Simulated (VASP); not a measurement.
# ZrSi2 under strain

Aim: follow the pressure of ZrSi2 through compression, expansion and shear. All runs use r2SCAN. Left out of this account: 1 further run (self-consistent run: a reference on another mesh). The start is a cell from a database of measured crystal structures.

Program: VASP 6.6.1. Level of theory: r2SCAN; plane waves and PAW (Zr_sv, Si). Results are calculated unless marked as measured.

The database entry behind the starting cell differs from later determinations by our own check (a about 0.3 % long), so it need not match the best structure at ambient conditions.

### Step 1. The starting structure

The structure is orthorhombic, space group Cmcm (No. 63). The conventional cell has a = 3.706 Å, b = 14.735 Å, c = 3.672 Å, α = 90.00°, β = 90.00°, γ = 90.00°. Nearest to Zr lie 10 Si at 2.72 to 2.97 Å. Nearest to Si lie 2 Si at 2.40 Å and 6 Zr at 2.72 to 2.97 Å. Nearest to Si lie 4 Si at 2.61 Å and 4 Zr at 2.81 to 2.83 Å. Farther neighbours are not listed.

As a file:

```cif
data_structure
_symmetry_space_group_name_H-M 'Cmcm'
_symmetry_Int_Tables_number 63
_cell_length_a 3.7060
_cell_length_b 14.7350
_cell_length_c 3.6720
_cell_angle_alpha 90.000
_cell_angle_beta 90.000
_cell_angle_gamma 90.000
_cell_volume 200.52
loop_
_atom_site_label
_atom_site_type_symbol
_atom_site_symmetry_multiplicity
_atom_site_Wyckoff_symbol
_atom_site_fract_x
_atom_site_fract_y
_atom_site_fract_z
_atom_site_occupancy
Zr1 Zr 4 c 0.50000 0.60540 0.75000 1
Si1 Si 4 c 0.50000 0.94780 0.75000 1
Si2 Si 4 c 0.00000 0.75040 0.75000 1
```

### Step 2. Bands, cell as listed

Levels along the symmetry lines show where the bands peak and cross; KPOINTS_OPT computes them in the converged potential. r2SCAN adds the kinetic-energy density, costs more than a GGA and is run with LASPH.

Contents of INCAR:

```
SYSTEM = ZrSi2
PREC = Accurate
ENCUT = 400
EDIFF = 1E-06
NELM = 100
ISMEAR = -1
SIGMA = 0.05
LREAL = .FALSE.
ALGO = Normal
METAGGA = R2SCAN
LASPH = .TRUE.
NBANDS = 36
LORBIT = 11
LWAVE = .FALSE.
LCHARG = .FALSE.
KPAR = 4
```

Contents of POSCAR:

```
ZrSi2
1.0
    0.0000000000      0.0000000000     -3.6720000000
   -3.7060000000      0.0000000000      0.0000000000
   -1.8530000000      7.3675000000      0.0000000000
Zr Si
2 4
Direct
    0.7500000000      0.8946000000      0.2108000000
    0.2500000000      0.1054000000      0.7892000000
    0.7500000000      0.5522000000      0.8956000000
    0.2500000000      0.4478000000      0.1044000000
    0.7500000000      0.2496000000      0.5008000000
    0.2500000000      0.7504000000      0.4992000000
```

Contents of KPOINTS:

```
Automatic mesh
0
Gamma
8 8 8
0 0 0
```

Contents of KPOINTS_OPT:

```
Line mode
16
Line-mode
Reciprocal
  0.00000000   0.00000000   0.00000000 GAMMA
  0.00000000  -0.53162864  -0.26581432 X

  0.00000000  -0.53162864  -0.26581432 X
  0.00000000  -0.50000000   0.00000000 S

  0.00000000  -0.50000000   0.00000000 S
 -0.50000000  -0.50000000   0.00000000 R

 -0.50000000  -0.50000000   0.00000000 R
 -0.50000000  -0.53162864  -0.26581432 A

 -0.50000000  -0.53162864  -0.26581432 A
 -0.50000000   0.00000000   0.00000000 Z

 -0.50000000   0.00000000   0.00000000 Z
  0.00000000   0.00000000   0.00000000 GAMMA

  0.00000000   0.00000000   0.00000000 GAMMA
  0.00000000   0.00000000   0.50000000 Y

  0.00000000   0.00000000   0.50000000 Y
  0.00000000  -0.46837136   0.26581432 X1

  0.00000000  -0.46837136   0.26581432 X1
 -0.50000000  -0.46837136   0.26581432 A1

 -0.50000000  -0.46837136   0.26581432 A1
 -0.50000000   0.00000000   0.50000000 T

 -0.50000000   0.00000000   0.50000000 T
  0.00000000   0.00000000   0.50000000 Y

 -0.50000000   0.00000000   0.00000000 Z
 -0.50000000   0.00000000   0.50000000 T
```

Potentials, in the order of the species: Zr_sv and Si (PBE family, release 64).

On the command line:

```bash
> mpirun -np 4 vasp_std
```

Log:

```text
[banner, memory and clock lines left out]
running    4 mpi-ranks, on    1 nodes
 distrk:  each k-point on    1 cores,    4 groups
 distr:  one band on    1 cores,    1 groups

 POSCAR found type information on POSCAR ZrSi
 POSCAR found :  2 types and       6 ions
|                                                                             |
|               ----> ADVICE to this user running VASP <----                  |
|                                                                             |
|     You enforced a specific xc type in the INCAR file but a different       |
|     [... a line on the potential file left out ...]
|     I HOPE YOU KNOW WHAT YOU ARE DOING!                                     |
|                                                                             |

 LDA part: xc-table for (None), standard interpolation
 POSCAR, INCAR and KPOINTS ok, starting setup
 FFT: planning ... GRIDC
 FFT: planning ... GRID_SOFT
 FFT: planning ... GRID
 WAVECAR not read
 entering main loop
       N       E                     dE             d eps       ncg     rms          rms(c)
DAV:   1     0.167950869556E+03    0.16795E+03   -0.16810E+04  7560   0.879E+02
DAV:   2    -0.784390356851E+02   -0.24639E+03   -0.23758E+03  8932   0.257E+02
DAV:   3    -0.984502634842E+02   -0.20011E+02   -0.19592E+02 13552   0.501E+01
DAV:   4    -0.993267823631E+02   -0.87652E+00   -0.87030E+00 10092   0.110E+01
DAV:   5    -0.993472083017E+02   -0.20426E-01   -0.20422E-01 10952   0.148E+00    0.270E+01
DAV:   6    -0.845192013507E+02    0.14828E+02   -0.85418E+00 11564   0.135E+01    0.930E+00
DAV:   7    -0.845090835528E+02    0.10118E-01   -0.73796E-01  9036   0.435E+00    0.329E+00
DAV:   8    -0.845350460124E+02   -0.25962E-01   -0.97986E-02 10832   0.130E+00    0.130E+00
DAV:   9    -0.845402794273E+02   -0.52334E-02   -0.97410E-03  9104   0.525E-01    0.289E-01
DAV:  10    -0.845407640748E+02   -0.48465E-03   -0.76481E-04  9632   0.154E-01    0.131E-01
DAV:  11    -0.845409288472E+02   -0.16477E-03   -0.16111E-04  9248   0.762E-02    0.301E-02
DAV:  12    -0.845409522270E+02   -0.23380E-04   -0.23727E-05  9508   0.271E-02    0.152E-02
DAV:  13    -0.845409540499E+02   -0.18229E-05   -0.31488E-06  7676   0.989E-03    0.300E-03
DAV:  14    -0.845409536822E+02    0.36776E-06   -0.14874E-07  4788   0.221E-03
   1 F= -.84540954E+02 E0= -.84534761E+02  d E =-.123861E-01
 Start KPOINTS_OPT (optional k-point list driver)
k-point batch [1-105\192]
       N       E                     dE             ncg
DAV:   1     0.182529645198E+04   -0.89844E+05     7632
DAV:   2    -0.246466801270E+05   -0.26472E+05     8892
DAV:   3    -0.265201479199E+05   -0.18735E+04    12620
DAV:   4    -0.266041532188E+05   -0.84005E+02    10084
DAV:   5    -0.266065151843E+05   -0.23620E+01    10632
DAV:   6    -0.266065300119E+05   -0.14828E-01    10120
DAV:   7    -0.266065302134E+05   -0.20146E-03    10596
DAV:   8    -0.266065302152E+05   -0.18498E-05     7132
DAV:   9    -0.266065302155E+05   -0.29021E-06     6120
k-point batch [106-192\192]
       N       E                     dE             ncg
DAV:   1     0.417653134546E+04   -0.71421E+05     6288
DAV:   2    -0.180171918421E+05   -0.22194E+05     7340
DAV:   3    -0.195756748005E+05   -0.15585E+04    10240
DAV:   4    -0.196656664075E+05   -0.89992E+02     8508
DAV:   5    -0.196680713071E+05   -0.24049E+01     8704
DAV:   6    -0.196680910381E+05   -0.19731E-01     8544
DAV:   7    -0.196680912986E+05   -0.26045E-03     8684
DAV:   8    -0.196680913011E+05   -0.24974E-05     6168
DAV:   9    -0.196680913014E+05   -0.34639E-06     4972
```

The job ended after 11 min (4 MPI ranks of AMD EPYC 7R43, shared host; peak memory 1.6 GiB).

The logs omit lines about the potential files and the build; timing stands in the text.

From OUTCAR (step 2):

```text
ion  position               nearest neighbor table
   1  0.750  0.895  0.211-   4 2.72   4 2.72   4 2.72   4 2.72   6 2.81   6 2.81   5 2.83   5 2.83
                             3 2.97   3 2.97   2 3.61   2 3.61
   2  0.250  0.105  0.789-   3 2.72   3 2.72   3 2.72   3 2.72   5 2.81   5 2.81   6 2.83   6 2.83
                             4 2.97   4 2.97   1 3.61   1 3.61
   3  0.750  0.552  0.896-   4 2.40   4 2.40   2 2.72   2 2.72   2 2.72   2 2.72   1 2.97   1 2.97

  LATTYP: Found a base centered orthorhombic cell.
 ALAT       =     3.7060000000
 B/A-ratio  =     3.9759848894
 C/A-ratio  =     0.9908256881

 Subroutine GETGRP returns: Found  8 space group operations
 (whereof  4 operations were pure point group operations)

The static configuration has the point symmetry C_2h.
 The point group associated with its full space group is D_2h.

 Found    105 irreducible k-points:

   k-points           NKPTS =    105   k-points in BZ     NKDIM =    105   number of bands    NBANDS=     36

   dimension x,y,z NGX =    24 NGY =   24 NGZ =   50
   dimension x,y,z NGXF=    48 NGYF=   48 NGZF=  100

   ENCUT  =  400.0 eV  29.40 Ry    5.42 a.u.   5.99  6.04 12.39*2*pi/ulx,y,z

   NELECT =      40.0000    total number of electrons

 k-points in reciprocal lattice and weights: Automatic mesh
   0.00000000  0.00000000  0.00000000       0.002
   0.12500000  0.00000000  0.00000000       0.004
   0.25000000  0.00000000  0.00000000       0.004
   0.37500000  0.00000000  0.00000000       0.004
   0.50000000  0.00000000  0.00000000       0.002
   0.00000000  0.12500000 -0.00000000       0.008
   0.12500000  0.12500000 -0.00000000       0.016
   0.25000000  0.12500000 -0.00000000       0.016
   0.37500000  0.12500000 -0.00000000       0.016
[...]
0.37500000  0.00000000  0.50000000       0.004
   0.50000000  0.00000000  0.50000000       0.002

 average (electrostatic) potential at core
       1 -78.8103       2 -78.8103       3 -82.4801       4 -82.4801       5 -82.5006
       6 -82.5006

 E-fermi :  10.1397

 k-point     1 :       0.0000    0.0000    0.0000
  band No.  band energies     occupation
    ...
     16       7.4067      2.00000
     17       7.5044      2.00000
     18       7.5442      2.00000
     19       7.6445      2.00000
     20      10.0976      1.39804
     21      11.2786      0.00000
     22      11.5969      0.00000
     23      11.6899      0.00000
     24      11.8188      0.00000
     25      12.3227      0.00000
    ...

 k-point     2 :       0.1250    0.0000    0.0000
  band No.  band energies     occupation
    ...
     15       7.2013      2.00000
     16       7.4155      2.00000
     17       7.6771      2.00000
     18       7.7648      2.00000
     19       8.3891      2.00000
     20      10.4249      0.00664
     21      10.7719      0.00001
     22      10.9017      0.00000
     23      11.1754      0.00000
     24      12.3447      0.00000
    ...

 k-point     3 :       0.2500    0.0000    0.0000
  band No.  band energies     occupation
    ...
     17       7.7802      2.00000
     18       7.9247      2.00000
     19       9.3954      2.00000
     20       9.5241      1.99999
     21      10.0844      1.50294
     22      10.7199      0.00002
     23      11.7962      0.00000
     24      11.9975      0.00000
     25      12.7938      0.00000
     26      12.9422      0.00000
    ...

  Total       -0.6910079      0.7048674     -0.0010235      0.0000000      0.0000000      0.0000000
  in kB      -11.0424486     11.2639250     -0.0163556      0.0000000      0.0000000      0.0000000
  external PRESSURE =       0.0683736 kB  Pullay stress =       0.0000000 kB

  energy-cutoff  :      400.00
  volume of cell :      100.26
      direct lattice vectors                 reciprocal lattice vectors
     0.000000000  0.000000000 -3.672000000     0.000000000  0.000000000 -0.272331155
    -3.706000000  0.000000000  0.000000000    -0.269832704 -0.067865626  0.000000000
    -1.853000000  7.367500000  0.000000000     0.000000000  0.135731252  0.000000000

 POSITION                                       TOTAL-FORCE (eV/Angst)
 -----------------------------------------------------------------------------------
     -3.70600      1.55307     -2.75400        -0.000000      0.014480      0.000000
     -1.85300      5.81443     -0.91800         0.000000     -0.014480      0.000000
     -3.70600      6.59833     -2.75400         0.000000      0.014761     -0.000000
     -1.85300      0.76917     -0.91800        -0.000000     -0.014761      0.000000
     -1.85300      3.68964     -2.75400         0.000000     -0.077564      0.000000
     -3.70600      3.67786     -0.91800        -0.000000      0.077564     -0.000000
 -----------------------------------------------------------------------------------
    total drift:                               -0.000000     -0.000000     -0.000000

  FREE ENERGIE OF THE ION-ELECTRON SYSTEM (eV)
  ---------------------------------------------------
  free  energy   TOTEN  =       -84.5409536822 eV

  energy  without entropy=      -84.5285675517  energy(sigma->0) =      -84.53476062

 total charge
# of ion       s       p       d       tot
------------------------------------------
    1        2.146   5.992   1.748   9.886
    2        2.146   5.992   1.748   9.886
    3        0.766   0.949   0.000   1.716
    4        0.766   0.949   0.000   1.716
    5        0.750   0.879   0.000   1.629
    6        0.750   0.879   0.000   1.629
--------------------------------------------------
tot          7.325  15.640   3.496  26.461

[... 3 further parts left out ...]
```

The cell is typed on its shortest vectors, so the axes of tensors and the coordinates of k-points follow the printed cell and not the standard setting. The PAW data sets were made with PBE, which is usual practice but a small mismatch for other functionals.

Numbers from this step:

* SCF cycles: 14
* electrons: 40
* bands: 36
* irreducible k-points: 105
* symmetry operations: 8
* free energy (TOTEN): -84.5410 eV
* energy at zero smearing: -84.5348 eV
* Fermi energy: 10.14 eV
* pressure: 0.006837 GPa
* metallic: yes

Electronic bands along the path, in eV, zero at the Fermi level; # counts the bands kept:

| point | #8 | #9 | #10 | #11 | #12 | #13 | #14 | #15 |
| --- | --- | --- | --- | --- | --- | --- | --- | --- |
| Γ | -2.64 | -2.60 | -2.50 | -0.04 | 1.14 | 1.46 | 1.55 | 1.68 |
| 0.47 of the way | -2.50 | -2.40 | -1.72 | -0.36 | 0.57 | 1.00 | 1.33 | 1.58 |
| X | -1.72 | -1.62 | -0.97 | -0.72 | -0.20 | 0.94 | 1.06 | 1.62 |
| 0.47 of the way | -1.86 | -1.60 | -0.93 | -0.72 | -0.27 | 0.93 | 1.00 | 1.83 |
| S | -2.02 | -1.60 | -0.90 | -0.55 | -0.50 | 0.92 | 0.94 | 2.15 |
| 0.53 of the way | -3.35 | -3.15 | -2.25 | -2.14 | 1.09 | 1.57 | 2.34 | 3.05 |
| R | -3.57 | -3.57 | -2.36 | -2.36 | 2.31 | 2.31 | 3.32 | 3.32 |
| 0.47 of the way | -3.57 | -3.57 | -2.37 | -2.37 | 2.28 | 2.28 | 3.25 | 3.25 |
| A | -3.56 | -3.56 | -2.38 | -2.38 | 2.23 | 2.23 | 3.16 | 3.16 |
| 0.53 of the way | -3.26 | -3.26 | -1.90 | -1.90 | 0.50 | 0.50 | 3.28 | 3.28 |
| Z | -2.04 | -2.04 | -0.14 | -0.14 | 0.03 | 0.03 | 1.55 | 1.55 |
| 0.53 of the way | -2.39 | -2.23 | -0.88 | -0.53 | 0.03 | 0.61 | 1.53 | 1.87 |
| Γ | -2.64 | -2.60 | -2.50 | -0.04 | 1.14 | 1.46 | 1.55 | 1.68 |
| 0.47 of the way | -2.66 | -2.45 | -1.79 | -0.02 | 1.09 | 1.50 | 1.62 | 1.74 |
| Y | -2.84 | -2.21 | -1.55 | 0.42 | 1.05 | 1.20 | 1.54 | 1.81 |
| 0.47 of the way | -2.49 | -1.75 | -0.48 | 0.02 | 0.17 | 0.19 | 0.96 | 1.98 |
| X1 | -1.72 | -1.62 | -0.97 | -0.72 | -0.20 | 0.94 | 1.06 | 1.62 |
| 0.47 of the way | -3.02 | -2.92 | -2.15 | -2.00 | 0.95 | 1.55 | 2.16 | 2.36 |
| A1 | -3.56 | -3.56 | -2.38 | -2.38 | 2.23 | 2.23 | 3.16 | 3.16 |
| 0.47 of the way | -3.04 | -3.04 | -2.80 | -2.80 | 2.03 | 2.03 | 2.40 | 2.40 |
| T | -2.43 | -2.43 | -1.03 | -1.03 | 0.04 | 0.04 | 2.43 | 2.43 |
| 0.47 of the way | -2.36 | -1.96 | -1.26 | -1.06 | 0.74 | 1.20 | 1.20 | 2.00 |
| Y | -2.84 | -2.21 | -1.55 | 0.42 | 1.05 | 1.20 | 1.54 | 1.81 |
| jump to Z | -2.04 | -2.04 | -0.14 | -0.14 | 0.03 | 0.03 | 1.55 | 1.55 |
| 0.47 of the way | -2.43 | -2.43 | -0.59 | -0.59 | 0.02 | 0.02 | 2.22 | 2.22 |
| T | -2.43 | -2.43 | -1.03 | -1.03 | 0.04 | 0.04 | 2.43 | 2.43 |

Of the projections kept (Zr, Si), the largest for each band there; the rest of the weight can lie on other orbitals:

| point | #8 | #9 | #10 | #11 | #12 | #13 | #14 | #15 |
| --- | --- | --- | --- | --- | --- | --- | --- | --- |
| Γ | Si 0.66 | Si 0.93 | Zr 0.87 | Si 0.78 | Zr 1.00 | Zr 0.93 | Zr 0.70 | Zr 1.00 |
| X | Zr 0.70 | Zr 0.63 | Zr 0.88 | Zr 0.69 | Zr 0.65 | Si 0.67 | Si 0.89 | Zr 0.63 |
| S | Zr 0.55 | Zr 0.66 | Zr 0.90 | Si 0.56 | Zr 0.80 | Si 0.70 | Si 0.82 | Zr 0.58 |
| R | Si 0.62 | Si 0.62 | Zr 0.50 | Zr 0.50 | Zr 0.72 | Zr 0.72 | Zr 0.88 | Zr 0.88 |
| A | Si 0.61 | Si 0.61 | Zr 0.51 | Zr 0.51 | Zr 0.63 | Zr 0.63 | Zr 0.95 | Zr 0.95 |
| Z | Zr 0.77 | Zr 0.77 | Zr 0.56 | Zr 0.56 | Si 0.63 | Si 0.63 | Zr 0.76 | Zr 0.76 |

Force by atom:

| atom | x (eV/Å) | y (eV/Å) | z (eV/Å) | size |
| --- | --- | --- | --- | --- |
| Zr1 | 0.0000 | 0.0145 | 0.0000 | 0.0145 |
| Zr2 | 0.0000 | -0.0145 | 0.0000 | 0.0145 |
| Si3 | 0.0000 | 0.0148 | 0.0000 | 0.0148 |
| Si4 | 0.0000 | -0.0148 | 0.0000 | 0.0148 |
| Si5 | 0.0000 | -0.0776 | 0.0000 | 0.0776 |
| Si6 | 0.0000 | 0.0776 | 0.0000 | 0.0776 |

There is no gap at this level.

[end of part 1 of 5]

[Lines on the potential files, build, host, timing and source positions are cut from VASP's logs without a mark.]

[Logs are printed without paths, hosts, clocks, repeated set-up lines and the standing remarks that a program may print on its own settings, such as how far it seeks lower states.]

[Hosts, paths, dates, database ids (printed as entryN), source tags and the programs' standing remarks are cut or masked in the printed files.]

[A measured line is paired with the nearest computed mode of its activity, which favours agreement.]

[In band tables of VASP the shares of atoms and orbitals are scaled to a sum of 1 inside the atoms' spheres.]
